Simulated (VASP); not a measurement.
Input:

```xyz
5
Lattice="3.8502 0.0000 0.0000 0.0000 3.8502 0.0000 0.0000 0.0000 3.8502" Properties=species:S:1:pos:R:3 pbc="T T T"
Fe     1.9251     0.0000     1.9251
Fe     0.0000     1.9251     1.9251
Fe     1.9251     1.9251     0.0000
Pd     0.0000     0.0000     0.0000
N      1.9251     1.9251     1.9251
```

Method: PBEsol GGA, VASP's PBE PAW potentials (set 64) (plane waves; VASP 6.6.1). Numerical set-up: 400 eV cut-off, 6×6×6 Γ-centred mesh, Fermi-Dirac smearing of 0.050 eV, potentials Fe Pd N.

At this cut-off the stress carries a Pulay error, which pulls relaxed volumes low. The run has a spin-polarised start. Other spin orders were not tried in this run.

Problem. Predict the cell moment, energy per atom (σ→0), pressure, band gap (on the k-mesh) with the smallest direct gap where there is one.

Solution. 
```json
{
 "band gap (on the k-mesh)": "none (metal, semimetal or under 0.01 eV)",
 "cell_moment": "8.12 μB",
 "energy per atom (σ→0)": "-813.0 kJ/mol of atoms",
 "pressure": "-9.74 GPa"
}
```

Problem. Give the moment on each site (PAW-sphere projection).

Solution. 
```csv
site,moment (μB)
Fe1,2.57
Fe2,2.57
Fe3,2.57
Pd4,0.35
N5,0.01
```

The absolute energy has meaning only against runs of the same code, potentials and settings.

The structure comes from a computed database's Fe3PdN entry (Pm-3m); how it stands against other phases isn't given here. The cell was not relaxed at this level.
